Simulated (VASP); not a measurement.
Calculation: PBE GGA, VASP's PBE PAW potentials (set 64) (plane waves; VASP).

VASP ran on this input.

**KPOINTS**
```
Automatic
0
Gamma
1 1 1
0 0 0
```

INCAR:
```
ALGO = Fast
EDIFF = 1E-5
EDIFFG = -0.03
ENCUT = 400
GGA = PE
IBRION = 2
ISIF = 2
ISMEAR = 0
ISYM = 0
LASPH = T
LCHARG = F
LREAL = Auto
LWAVE = F
NELM = 100
NELMIN = 4
NSW = 60
PREC = Normal
SIGMA = 0.05
SYSTEM = OSi64
```

**POSCAR**
```
OSi64
1
   10.9370747000     0.0000000000     0.0000000000
    0.0000000000    10.9370747000     0.0000000000
   -0.0000000000    -0.0000000000    10.9370747000
Si O
64 1
Direct
  0.5002810000   0.0011500000  -0.0011550000
  0.6250600000   0.1271710000   0.1271890000
  0.7479320000   0.2483830000  -0.0024780000
  0.8746730000   0.3724030000   0.1247620000
  0.7508240000  -0.0012240000   0.2509740000
  0.8755020000   0.1223710000   0.3753250000
 -0.0013300000  -0.0004690000  -0.0011960000
  0.1260670000   0.1246710000   0.1231050000
  0.2502470000   0.2515480000  -0.0010700000
  0.3734640000   0.3743810000   0.1274110000
  0.5026290000   0.5009520000   0.0022250000
  0.6269100000   0.6243260000   0.1227470000
  0.7508470000   0.7503200000  -0.0007650000
  0.8734810000   0.8744840000   0.1248280000
  0.2487250000  -0.0011500000   0.2497660000
  0.3769920000   0.1254760000   0.3738040000
  0.4987740000   0.2497490000   0.2483730000
  0.6233500000   0.3750780000   0.3727200000
  0.7499090000   0.4992390000   0.2511470000
  0.8763630000   0.6260560000   0.3760450000
  0.4993020000   0.0009290000   0.4991150000
  0.6254020000   0.1240380000   0.6246970000
  0.7475780000   0.2485790000   0.5026050000
  0.8735120000   0.3760580000   0.6258310000
  0.7512370000  -0.0001380000   0.7505340000
  0.8726080000   0.1226390000   0.8733370000
 -0.0019230000   0.4977910000  -0.0020480000
  0.1252940000   0.6232760000   0.1274970000
  0.2510030000   0.7502270000   0.0011440000
  0.3736960000   0.8773570000   0.1268740000
  0.0012500000   0.2498910000   0.2518900000
  0.1263520000   0.3758860000   0.3772870000
  0.2507380000   0.4992590000   0.2502920000
  0.3733230000   0.6232990000   0.3762470000
  0.5015740000   0.7526080000   0.2519390000
  0.6252410000   0.8727340000   0.3749390000
  0.0023640000   0.0015890000   0.4999180000
  0.1247530000   0.1234420000   0.6232170000
  0.2476450000   0.2521680000   0.5007740000
  0.3730300000   0.3745260000   0.6225090000
  0.4983950000   0.5012740000   0.5008350000
  0.6248840000   0.6237560000   0.6258410000
  0.7525210000   0.7496440000   0.4976250000
  0.8725570000   0.8726960000   0.6275390000
  0.2502250000   0.0018640000   0.7481770000
  0.3736760000   0.1260600000   0.8771850000
  0.4991200000   0.2475950000   0.7520110000
  0.6238450000   0.3763320000   0.8731110000
  0.7510770000   0.5018860000   0.7512550000
  0.8742220000   0.6262520000   0.8730080000
 -0.0010280000   0.7495560000   0.2520840000
  0.1230870000   0.8771000000   0.3766510000
  0.0026050000   0.4992690000   0.4983700000
  0.1235670000   0.6268110000   0.6275700000
  0.2510980000   0.7499030000   0.4988240000
  0.3768430000   0.8770560000   0.6227470000
 -0.0015690000   0.2518330000   0.7519240000
  0.1239760000   0.3737810000   0.8746180000
  0.2502180000   0.4977660000   0.7518610000
  0.3751920000   0.6265190000   0.8735130000
  0.5025700000   0.7513870000   0.7491330000
  0.6274780000   0.8761080000   0.8768810000
 -0.0025110000   0.7475450000   0.7513410000
  0.1239210000   0.8750930000   0.8731010000
  0.3776400000   0.3750150000   0.3768170000
```

POTCAR, in this order: Si O (PBE.64 set). Program: vasp_gam.

Output of the run:

File OSZICAR:
```
...
RMM:   5    -0.345777289337E+03   -0.11027E-05   -0.61686E-05   248   0.154E-02
  20 F= -.34577729E+03 E0= -.34577729E+03  d E =-.288670E-01
       N       E                     dE             d eps       ncg     rms          rms(c)
DAV:   1    -0.345780855790E+03   -0.35676E-02   -0.20997E+00   336   0.289E+00    0.519E-01
RMM:   2    -0.345788952078E+03   -0.80963E-02   -0.88583E-02   333   0.514E-01    0.153E-01
RMM:   3    -0.345789314685E+03   -0.36261E-03   -0.11710E-02   342   0.214E-01    0.993E-02
RMM:   4    -0.345789279954E+03    0.34731E-04   -0.18031E-03   357   0.853E-02    0.530E-02
RMM:   5    -0.345789272836E+03    0.71179E-05   -0.26329E-04   337   0.354E-02    0.171E-02
RMM:   6    -0.345789278100E+03   -0.52639E-05   -0.60905E-05   258   0.167E-02
  21 F= -.34578928E+03 E0= -.34578928E+03  d E =-.119888E-01
       N       E                     dE             d eps       ncg     rms          rms(c)
DAV:   1    -0.345789074464E+03    0.19837E-03   -0.20596E-01   344   0.904E-01    0.164E-01
RMM:   2    -0.345789876952E+03   -0.80249E-03   -0.87677E-03   333   0.162E-01    0.481E-02
RMM:   3    -0.345789915822E+03   -0.38870E-04   -0.11841E-03   344   0.674E-02    0.317E-02
RMM:   4    -0.345789910502E+03    0.53193E-05   -0.17405E-04   322   0.267E-02    0.168E-02
RMM:   5    -0.345789909144E+03    0.13583E-05   -0.25453E-05   221   0.110E-02
  22 F= -.34578991E+03 E0= -.34578991E+03  d E =-.126198E-01
       N       E                     dE             d eps       ncg     rms          rms(c)
DAV:   1    -0.345792901426E+03   -0.29909E-02   -0.10539E+00   328   0.207E+00    0.351E-01
RMM:   2    -0.345797108314E+03   -0.42069E-02   -0.49042E-02   333   0.392E-01    0.128E-01
RMM:   3    -0.345797338597E+03   -0.23028E-03   -0.61253E-03   340   0.162E-01    0.817E-02
RMM:   4    -0.345797313995E+03    0.24602E-04   -0.96881E-04   350   0.669E-02    0.355E-02
RMM:   5    -0.345797315883E+03   -0.18889E-05   -0.17846E-04   328   0.298E-02    0.980E-03
RMM:   6    -0.345797319424E+03   -0.35410E-05   -0.40363E-05   237   0.137E-02
  23 F= -.34579732E+03 E0= -.34579732E+03  d E =-.741028E-02
       N       E                     dE             d eps       ncg     rms          rms(c)
DAV:   1    -0.345797324075E+03   -0.81912E-05   -0.15229E-01   368   0.788E-01    0.134E-01
RMM:   2    -0.345797935317E+03   -0.61124E-03   -0.71348E-03   333   0.150E-01    0.490E-02
RMM:   3    -0.345797968083E+03   -0.32767E-04   -0.89862E-04   339   0.620E-02    0.312E-02
RMM:   4    -0.345797964209E+03    0.38746E-05   -0.14502E-04   326   0.257E-02    0.134E-02
RMM:   5    -0.345797964269E+03   -0.59987E-07   -0.28383E-05   219   0.116E-02
  24 F= -.34579796E+03 E0= -.34579796E+03  d E =-.805512E-02
       N       E                     dE             d eps       ncg     rms          rms(c)
DAV:   1    -0.345800764650E+03   -0.28004E-02   -0.27270E-01   328   0.108E+00    0.186E-01
RMM:   2    -0.345801615990E+03   -0.85134E-03   -0.11370E-02   328   0.221E-01    0.744E-02
RMM:   3    -0.345801689932E+03   -0.73943E-04   -0.16659E-03   336   0.944E-02    0.449E-02
RMM:   4    -0.345801692360E+03   -0.24276E-05   -0.29807E-04   340   0.406E-02    0.211E-02
RMM:   5    -0.345801695171E+03   -0.28110E-05   -0.59415E-05   274   0.180E-02
  25 F= -.34580170E+03 E0= -.34580169E+03  d E =-.373090E-02
       N       E                     dE             d eps       ncg     rms          rms(c)
DAV:   1    -0.345801910490E+03   -0.21813E-03   -0.51361E-02   368   0.467E-01    0.798E-02
RMM:   2    -0.345802074910E+03   -0.16442E-03   -0.21677E-03   328   0.968E-02    0.324E-02
RMM:   3    -0.345802090763E+03   -0.15853E-04   -0.32702E-04   336   0.418E-02    0.202E-02
RMM:   4    -0.345802091480E+03   -0.71734E-06   -0.58536E-05   278   0.181E-02
  26 F= -.34580209E+03 E0= -.34580209E+03  d E =-.412721E-02
       N       E                     dE             d eps       ncg     rms          rms(c)
DAV:   1    -0.345804221046E+03   -0.21303E-02   -0.26696E-01   328   0.106E+00    0.174E-01
RMM:   2    -0.345804918013E+03   -0.69697E-03   -0.98051E-03   331   0.206E-01    0.710E-02
RMM:   3    -0.345804995666E+03   -0.77654E-04   -0.15433E-03   339   0.892E-02    0.444E-02
RMM:   4    -0.345804999777E+03   -0.41107E-05   -0.25796E-04   349   0.381E-02    0.215E-02
RMM:   5    -0.345805001714E+03   -0.19366E-05   -0.48143E-05   253   0.170E-02
  27 F= -.34580500E+03 E0= -.34580500E+03  d E =-.291023E-02
       N       E                     dE             d eps       ncg     rms          rms(c)
DAV:   1    -0.345805222615E+03   -0.22284E-03   -0.59973E-02   368   0.504E-01    0.815E-02
RMM:   2    -0.345805384531E+03   -0.16192E-03   -0.22619E-03   331   0.991E-02    0.336E-02
RMM:   3    -0.345805403561E+03   -0.19030E-04   -0.36167E-04   339   0.432E-02    0.216E-02
RMM:   4    -0.345805404621E+03   -0.10601E-05   -0.61161E-05   271   0.186E-02
  28 F= -.34580540E+03 E0= -.34580540E+03  d E =-.331314E-02
       N       E                     dE             d eps       ncg     rms          rms(c)
DAV:   1    -0.345806439191E+03   -0.10356E-02   -0.13511E-01   328   0.707E-01    0.161E-01
RMM:   2    -0.345806823891E+03   -0.38470E-03   -0.66391E-03   328   0.178E-01    0.724E-02
RMM:   3    -0.345806877062E+03   -0.53171E-04   -0.11072E-03   333   0.783E-02    0.431E-02
RMM:   4    -0.345806887557E+03   -0.10495E-04   -0.22159E-04   343   0.350E-02    0.230E-02
RMM:   5    -0.345806889907E+03   -0.23499E-05   -0.40698E-05   247   0.152E-02
  29 F= -.34580689E+03 E0= -.34580689E+03  d E =-.148529E-02
       N       E                     dE             d eps       ncg     rms          rms(c)
DAV:   1    -0.345806892527E+03   -0.49708E-05   -0.34336E-04   376   0.363E-02    0.892E-03
RMM:   2    -0.345806893392E+03   -0.86475E-06   -0.15419E-05   192   0.838E-03    0.405E-03
RMM:   3    -0.345806893403E+03   -0.11125E-07   -0.17891E-06   180   0.317E-03    0.195E-03
RMM:   4    -0.345806893420E+03   -0.16778E-07   -0.84319E-08    57   0.137E-03
  30 F= -.34580689E+03 E0= -.34580689E+03  d E =-.148880E-02
       N       E                     dE             d eps       ncg     rms          rms(c)
DAV:   1    -0.345807025696E+03   -0.13229E-03   -0.21792E-01   336   0.930E-01    0.152E-01
RMM:   2    -0.345807655148E+03   -0.62945E-03   -0.75534E-03   332   0.156E-01    0.501E-02
RMM:   3    -0.345807700133E+03   -0.44985E-04   -0.11166E-03   339   0.666E-02    0.334E-02
RMM:   4    -0.345807698877E+03    0.12562E-05   -0.16901E-04   344   0.272E-02    0.149E-02
RMM:   5    -0.345807699066E+03   -0.18877E-06   -0.28136E-05   217   0.120E-02
  31 F= -.34580770E+03 E0= -.34580770E+03  d E =-.805646E-03
       N       E                     dE             d eps       ncg     rms          rms(c)
DAV:   1    -0.345807695114E+03    0.37630E-05   -0.40576E-03   376   0.127E-01    0.201E-02
RMM:   2    -0.345807708116E+03   -0.13002E-04   -0.15229E-04   292   0.224E-02    0.704E-03
RMM:   3    -0.345807709175E+03   -0.10586E-05   -0.22519E-05   206   0.962E-03    0.526E-03
RMM:   4    -0.345807709164E+03    0.10477E-07   -0.34851E-06   185   0.394E-03
  32 F= -.34580771E+03 E0= -.34580771E+03  d E =-.815744E-03
       N       E                     dE             d eps       ncg     rms          rms(c)
DAV:   1    -0.345808092496E+03   -0.38332E-03   -0.10808E-01   328   0.668E-01    0.106E-01
RMM:   2    -0.345808311044E+03   -0.21855E-03   -0.36219E-03   330   0.124E-01    0.458E-02
RMM:   3    -0.345808335932E+03   -0.24888E-04   -0.51563E-04   334   0.527E-02    0.289E-02
RMM:   4    -0.345808337707E+03   -0.17747E-05   -0.94952E-05   320   0.228E-02
  33 F= -.34580834E+03 E0= -.34580833E+03  d E =-.628543E-03
```

File OUTCAR:
```
------------------------ aborting loop because EDIFF is reached ----------------------------------------
  FORCE on cell =-STRESS in cart. coord.  units (eV):
  Direction    XX          YY          ZZ          XY          YZ          ZX
  --------------------------------------------------------------------------------------
  Total       13.8732275      7.5162288      7.4609625     -0.2144595     -6.6974915     -0.6000748
  in kB       16.9896549      9.2046449      9.1369638     -0.2626348     -8.2019897     -0.7348733
  external PRESSURE =      11.7770879 kB  Pullay stress =       0.0000000 kB
  volume of cell :     1308.29
      direct lattice vectors                 reciprocal lattice vectors
    10.937074700  0.000000000  0.000000000     0.091432127  0.000000000  0.000000000
     0.000000000 10.937074700  0.000000000     0.000000000  0.091432127  0.000000000
     0.000000000  0.000000000 10.937074700     0.000000000  0.000000000  0.091432127
 POSITION                                       TOTAL-FORCE (eV/Angst)
 -----------------------------------------------------------------------------------
      5.44198      0.03189      0.03168         0.002414      0.002256     -0.001659
      6.77531      1.44115      1.44405         0.006730     -0.012705     -0.010725
      8.17353      2.73449      0.04167         0.000872     -0.000076     -0.006262
      9.61420      4.09635      1.34024        -0.000907      0.000566      0.009428
      8.17348      0.03790      2.73577        -0.002646     -0.003003      0.001046
      9.61105      1.34087      4.09800        -0.000582      0.000211     -0.004211
     10.93022     10.93687     10.93650         0.000270      0.011431      0.010370
      1.37776      1.36675      1.37028         0.007155     -0.003278      0.003097
      2.71603      2.72901     10.90878        -0.000831     -0.001835      0.000767
      4.07198      4.12106      1.29681        -0.003444      0.002703      0.004179
      5.47636      5.47097     10.92254        -0.000715      0.000377     -0.006009
      6.83496      6.82849      1.37735         0.013992     -0.003963     -0.000247
      8.18103      8.20795      0.00104        -0.007371      0.003555     -0.010694
      9.55222      9.59324      1.36645         0.004710     -0.011210     -0.004676
      2.71409     10.89951      2.72959         0.002966      0.006709     -0.004198
      4.06826      1.28643      4.11837        -0.001472     -0.001151      0.007128
      5.25486      2.98175      2.98707        -0.001815      0.007453      0.003887
      7.11411      4.10334      4.09356        -0.008644     -0.002672      0.008026
      8.30289      5.50965      2.69622        -0.005574      0.001700     -0.003896
      9.60995      6.86471      4.11572         0.002227     -0.007134     -0.005972
      5.47639     10.91834      5.47038        -0.004409     -0.003480     -0.005735
      6.83126      1.37919      6.82581         0.009279     -0.002241      0.006772
      8.29544      2.69944      5.50593        -0.001975      0.008429     -0.006291
      9.60718      4.11365      6.86515         0.001011     -0.005031     -0.002619
      8.17989      0.00302      8.20563        -0.005727     -0.005367     -0.008858
      9.55094      1.36670      9.59318         0.005034     -0.007293     -0.004174
     10.92955      5.47564     10.91009        -0.001991     -0.000878     -0.001519
      1.34507      6.85447      1.35978        -0.002254     -0.009147     -0.001213
      2.72957      8.20130      0.00256        -0.000145      0.004709      0.002028
      4.10425      9.56585      1.36147        -0.004167      0.000622      0.012034
      0.01371      2.73602      2.73851         0.004787      0.000989     -0.008482
      1.39073      4.10113      4.10480        -0.002154     -0.003113      0.001507
      2.71569      5.48718      2.71121         0.001744      0.006495     -0.006187
      4.07756      6.90068      4.08078        -0.000229      0.002757      0.000967
      5.47586      8.21938      2.73198        -0.003136      0.003767      0.001491
      6.85330      9.56921      4.10280        -0.006977      0.006675     -0.003978
     10.92869     10.91026      5.47608         0.001262      0.005274      0.002278
      1.34517      1.36133      6.85240        -0.003108     -0.010844      0.001239
      2.72222      2.71011      5.48643         0.007649      0.006467      0.003745
      4.07423      4.08244      6.90941        -0.007528     -0.006857      0.001783
      5.24321      5.16626      5.17213         0.003690      0.020193      0.010758
      6.79326      6.78977      6.79192        -0.008107     -0.014139     -0.014670
      8.17708      8.17039      5.47113         0.002088      0.014437      0.001612
      9.55705      9.56104      6.84504         0.001778     -0.009045      0.005666
      2.72774      0.00237      8.20136         0.001470      0.010469     -0.006308
      4.10211      1.36243      9.56745         0.001168      0.005640      0.009815
      5.47509      2.73242      8.22227        -0.001320      0.000858      0.005278
      6.85297      4.10137      9.57416        -0.010412     -0.006128      0.010032
      8.17578      5.46970      8.17400         0.005190     -0.001512      0.005686
      9.55702      6.84577      9.56030         0.007289     -0.001528     -0.001505
     10.91805      8.23032      2.72883         0.003987     -0.001559      0.002172
      1.35410      9.56318      4.10437         0.006008     -0.001777     -0.003082
      0.01568      5.46597      5.46870        -0.001886      0.008169      0.002782
      1.37902      6.83610      6.84020         0.005076      0.000363      0.001664
      2.72231      8.22478      5.47481         0.000795      0.001113      0.000578
      4.10301      9.57706      6.84124        -0.008602      0.000065     -0.000488
     10.91773      2.72715      8.23116         0.007790      0.005655     -0.008914
      1.35498      4.10002      9.56786         0.004011      0.004471      0.009376
      2.72162      5.47386      8.23366        -0.001609      0.004050     -0.006209
      4.10460      6.84174      9.57925        -0.008383     -0.007418      0.006298
      5.43949      8.17634      8.17676        -0.009663      0.005778      0.001291
      6.82098      9.57633      9.57378         0.007140     -0.007905      0.001951
     10.93167      8.20579      8.20549         0.000799     -0.011986     -0.013423
      1.38123      9.57268      9.57274        -0.010656     -0.010323     -0.001572
      4.42175      4.05728      4.10566         0.008055      0.010190      0.007045
 -----------------------------------------------------------------------------------
    total drift:                               -0.010594      0.027733      0.012838
  FREE ENERGIE OF THE ION-ELECTRON SYSTEM (eV)
  ---------------------------------------------------
  free  energy   TOTEN  =      -345.8083377068 eV

  energy  without entropy=     -345.8083286209  energy(sigma->0) =     -345.80833316

 reached required accuracy - stopping structural energy minimisation
```
(Selected blocks of OUTCAR.)

**CONTCAR**
```
OSi64
   1.00000000000000
    10.9370747000000001    0.0000000000000000    0.0000000000000000
     0.0000000000000000   10.9370747000000001    0.0000000000000000
     0.0000000000000000    0.0000000000000000   10.9370747000000001
  Si              O
    64     1
Direct
     0.4975721774778374    0.0029156132770569    0.0028967301103385
     0.6194809832623721    0.1317673033859997    0.1320322933076308
     0.7473228873090348    0.2500205178835174    0.0038099359138770
     0.8790470127008408    0.3745381397568058    0.1225407205115444
     0.7473183735041425    0.0034655362297180    0.2501375531285732
     0.8787586526777225    0.1225987075606091    0.3746884449942654
     0.9993731013551196    0.9999815049919150    0.9999474959661471
     0.1259717138034051    0.1249651833802293    0.1252879625886040
     0.2483328109189458    0.2495188752721185    0.9974125906301509
     0.3723099500476330    0.3767968565418955    0.1185704898372159
     0.5007156435737791    0.5002225689875730    0.9986713908513392
     0.6249346773364018    0.6243432224457377    0.1259338576818491
     0.7480089255876408    0.7504701900008575    0.0000950316910468
     0.8733797208172999    0.8771304235928972    0.1249375885860092
     0.2481548250926819    0.9965656751874036    0.2495718182743208
     0.3719692989117555    0.1176214353878798    0.3765514920134198
     0.4804627489131756    0.2726281896885533    0.2731139655073188
     0.6504582637798791    0.3751772149240667    0.3742826529425777
     0.7591513418637187    0.5037594549530312    0.2465215030429953
     0.8786577938665523    0.6276554219130877    0.3763089573352637
     0.5007179832332714    0.9982868163909112    0.5001686720157578
     0.6245967278460834    0.1261025903205861    0.6240982871362443
     0.7584701691578252    0.2468152290639077    0.5034189709969629
     0.8784050825176388    0.3761193386940769    0.6276956609673674
     0.7479048608968744    0.0002759671829408    0.7502578117943431
     0.8732624760456235    0.1249601097380064    0.8771252753811360
     0.9993116255144288    0.5006490149235390    0.9975327975902393
     0.1229822786972222    0.6267190096868087    0.1243280297547081
     0.2495700159275951    0.7498624184196786    0.0002339689184171
     0.3752607353914638    0.8746255930400115    0.1244818919189136
     0.0012537423473582    0.2501598926420837    0.2503880103859858
     0.1271575868441480    0.3749749422466400    0.3753108892389563
     0.2483011614131847    0.5017044869025074    0.2478916982850196
     0.3728195995106087    0.6309437327287470    0.3731143498222966
     0.5006693533474148    0.7515149989699986    0.2497909393854681
     0.6266117995229918    0.8749331011574737    0.3751279868043683
     0.9992336587967278    0.9975482710461275    0.5006897650571207
     0.1229913674609814    0.1244693512694953    0.6265293380455802
     0.2488984412316456    0.2477907255803186    0.5016359302254079
     0.3725157649656712    0.3732658024094624    0.6317423700875829
     0.4793982000133467    0.4723618936816152    0.4728987281568192
     0.6211222698295800    0.6208032180141321    0.6209996374616540
     0.7476482491207025    0.7470357643830566    0.5002367823709413
     0.8738215871620252    0.8741864108690389    0.6258563922094050
     0.2494034268620703    0.0002169555170189    0.7498677378948403
     0.3750650560787127    0.1245703119183372    0.8747727143068749
     0.5005994205645296    0.2498306394228440    0.7517799653798248
     0.6265812121472110    0.3749968225292739    0.8753862100999623
     0.7475290532065806    0.5001061249337748    0.7473662819062389
     0.8738186854348083    0.6259229458926279    0.8741182813624246
     0.9982606920390034    0.7525158707186655    0.2495029276323524
     0.1238080959786950    0.8743820623108133    0.3752709136213259
     0.0014335407822273    0.4997650029905260    0.5000147903436334
     0.1260868577352916    0.6250390735124971    0.6254139966727544
     0.2489068722343806    0.7520089650849050    0.5005735118364858
     0.3751472114314661    0.8756506442508087    0.6255086763182722
     0.9982311695027547    0.2493493714031589    0.7525926495175288
     0.1238887141448011    0.3748732711869250    0.8748095033716726
     0.2488435083234074    0.5004867319800737    0.7528213556375156
     0.3752923870824239    0.6255543924489816    0.8758512426467919
     0.4973442233279198    0.7475804773636727    0.7476186781247933
     0.6236567770975436    0.8755842534528410    0.8753508007083790
     0.9995058949428560    0.7502732449383730    0.7502453070031398
     0.1262891054741324    0.8752502014120001    0.8752557135331731
     0.4042904560148251    0.3709659220097806    0.3753890831568260
```

At this cut-off the stress carries a Pulay error, which pulls relaxed volumes low. The supercell is sampled at Γ alone, which is coarse: total energies, pressure and levels can be off, energies of defects by several tenths of an eV.

The cell is a supercell of Si (diamond) with one interstitial O, relaxed as an end point for a hop between interstitial sites. The O starts near the tetrahedral site and moves off it to bridge two Si atoms that aren't bonded to each other. This isn't the stable oxygen interstitial of silicon, in which O sits in a Si–Si bond, so the energy isn't that of the ground state. The run is not spin-polarised, so no state with unpaired spins was tried.
